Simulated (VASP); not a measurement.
All values below come from PBE GGA, VASP's PBE PAW potentials (set 64) (plane waves; VASP).

VASP input:

File POSCAR:
```
AlN(110) slab
1.0
  4.4011424482   0.0000000000   0.0000000000
  0.0000000000   3.1120779699   0.0000000000
  0.0000000000   0.0000000000  24.4086385495
Al N
6 6
Cartesian
  4.2312796794   0.0000000000  15.8939778756
  2.2233521734   1.5560389850  14.5905115822
  0.0267997350   0.0000000000  12.9669854903
  2.2273709591   1.5560389850  11.4416530592
  0.0227809493   0.0000000000   9.8181269673
  2.0307084553   1.5560389850   8.5146606739
  1.1386821277   0.0000000000  14.5511227861
  3.3593541809   1.5560389850  16.0883139199
  1.1236738362   0.0000000000  11.4197356322
  3.3242450603   1.5560389850  12.9889029173
  1.1587829568   0.0000000000   8.3203246296
  3.3392533518   1.5560389850   9.8575157634
```

### INCAR
```
! general
SYSTEM=AlN(110) slab
PREC  =Normal
ENCUT =450
LREAL =F
LASPH =T

! electronic loop
EDIFF =1E-6
NELM  =100
NELMIN=4
ALGO  =Normal

! smearing
ISMEAR=0
SIGMA =0.05

! functional
GGA   =PE

! output
LWAVE =F
LCHARG=F
LORBIT=11
LVHAR =T

! other
LDIPOL=T
IDIPOL=3
DIPOL =0.5 0.5 0.5
```

KPOINTS:
```
Automatic mesh
0
Gamma
5 7 1
0 0 0
```

POTCAR, in this order: Al N (PBE.64 set). Program: vasp_std. Read from the step before: WAVECAR.

The run wrote:

**OSZICAR**
```
       N       E                     dE             d eps       ncg     rms          rms(c)
DAV:   1    -0.852853873991E+02   -0.85285E+02   -0.11868E-05   954   0.294E-02    0.514E-03
DAV:   2    -0.852853862282E+02    0.11709E-05   -0.45340E-06   815   0.183E-02    0.264E-03
DAV:   3    -0.852853861806E+02    0.47619E-07   -0.28508E-06   747   0.107E-02    0.155E-03
DAV:   4    -0.852853861857E+02   -0.50895E-08   -0.45266E-07   575   0.571E-03
   1 F= -.85285386E+02 E0= -.85285386E+02  d E =-.191505E-13
```

File OUTCAR:
```
------------------------ aborting loop because EDIFF is reached ----------------------------------------
  FORCE on cell =-STRESS in cart. coord.  units (eV):
  Direction    XX          YY          ZZ          XY          YZ          ZX
  --------------------------------------------------------------------------------------
  Total       -0.4804990      2.2493044     -0.8747677      0.0000000      0.0000000      0.0000000
  in kB       -2.3027334     10.7795183     -4.1922180      0.0000000      0.0000000      0.0000000
  external PRESSURE =       1.4281890 kB  Pullay stress =       0.0000000 kB
  volume of cell :      334.32
      direct lattice vectors                 reciprocal lattice vectors
     4.401142448  0.000000000  0.000000000     0.227213732  0.000000000  0.000000000
     0.000000000  3.112077970  0.000000000     0.000000000  0.321328710  0.000000000
     0.000000000  0.000000000 24.408638550     0.000000000  0.000000000  0.040969102
 POSITION                                       TOTAL-FORCE (eV/Angst)
 -----------------------------------------------------------------------------------
      4.23128      0.00000     15.89398         0.009335      0.000000      0.003532
      2.22335      1.55604     14.59051        -0.018874      0.000000      0.018123
      0.02680      0.00000     12.96699        -0.012040      0.000000      0.001606
      2.22737      1.55604     11.44165        -0.012040      0.000000     -0.001606
      0.02278      0.00000      9.81813        -0.018874      0.000000     -0.018123
      2.03071      1.55604      8.51466         0.009335      0.000000     -0.003532
      1.13868      0.00000     14.55112         0.016372      0.000000     -0.019405
      3.35935      1.55604     16.08831         0.015427      0.000000     -0.024185
      1.12367      0.00000     11.41974        -0.010220      0.000000      0.017422
      3.32425      1.55604     12.98890        -0.010220      0.000000     -0.017422
      1.15878      0.00000      8.32032         0.015427      0.000000      0.024185
      3.33925      1.55604      9.85752         0.016372      0.000000      0.019405
 -----------------------------------------------------------------------------------
    total drift:                                0.004996      0.000000      0.000005
  FREE ENERGIE OF THE ION-ELECTRON SYSTEM (eV)
  ---------------------------------------------------
  free  energy   TOTEN  =       -85.2853861857 eV

  energy  without entropy=      -85.2853861857  energy(sigma->0) =      -85.28538619

 total charge

# of ion       s       p       d       tot
------------------------------------------
    1        0.402   0.436   0.000   0.839
    2        0.365   0.434   0.000   0.800
    3        0.367   0.431   0.000   0.798
    4        0.367   0.431   0.000   0.798
    5        0.365   0.434   0.000   0.800
    6        0.402   0.436   0.000   0.839
    7        1.232   2.603   0.000   3.835
    8        1.243   2.553   0.000   3.797
    9        1.229   2.596   0.000   3.825
   10        1.229   2.596   0.000   3.825
   11        1.243   2.553   0.000   3.797
   12        1.232   2.603   0.000   3.835
--------------------------------------------------
tot          9.677  18.109   0.000  27.786
```
(Selected blocks of OUTCAR.)

At this cut-off the stress carries a Pulay error, which pulls relaxed volumes low.

The cell is a thin slab with vacuum, built from AlN (zinc blende, a metastable form; wurtzite is the usual one): (110) face.
